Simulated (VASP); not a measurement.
Data:

```xyz
6
Lattice="4.1574 0.0000 0.0000 0.0000 4.1574 0.0000 0.0000 0.0000 6.3435" Properties=species:S:1:pos:R:3 pbc="T T T"
Ta     0.0000     0.0000     0.0000
Ta     2.0787     2.0787     0.0000
Ta     2.0787     0.0000     1.7127
Ta     0.0000     2.0787     4.6307
N      2.0787     0.0000     4.4404
N      0.0000     2.0787     1.9030
```

Level of theory: PBE GGA, VASP's PBE PAW potentials (set 64) (plane waves; VASP). Run with 400 eV cut-off, 5×5×3 Γ-centred mesh, Gaussian smearing of 0.10 eV, potentials Ta_pv N.

At this cut-off the stress carries a Pulay error, which pulls relaxed volumes low. Energy and stress use the plane-wave basis of the starting cell.

Question: The ions, cell shape and volume are relaxed. Predict the relaxed structure.

Answer: 
```xyz
6
Lattice="3.6875 0.0000 0.0000 0.0000 3.6875 0.0000 0.0000 0.0000 6.1640" Properties=species:S:1:pos:R:3 pbc="T T T"
Ta     0.0000     0.0000     0.0000
Ta     1.8438     1.8438     0.0000
Ta     1.8438     0.0000     2.4098
Ta     0.0000     1.8438     3.7541
N      1.8438     0.0000     4.5711
N      0.0000     1.8438     1.5928
```
Space group P4/nmm (129), at a tolerance of 0.03 Å.

Question: How do energy and volume change from the first to the last step?

Answer: The energy (σ→0) changes by -1046.8 meV/atom and the volume by -23.6 %, in 27 ionic steps.

The structure was generated: Ta2N was put into an ordered model structure, which need not be its known phase. This run relaxes it. Symmetry was kept, so distortions that lower it aren't found. The k-mesh is coarse (spacing up to 0.34 per Å, 2π included), so the numbers may not be converged in it. The run is one of a series of settings (EDIFFG = -0.01, IBRION = 2, ISIF = 3, NSW = 50 against the base run), some of them coarse on purpose. VASP warned that the highest band is occupied, so more bands are needed.
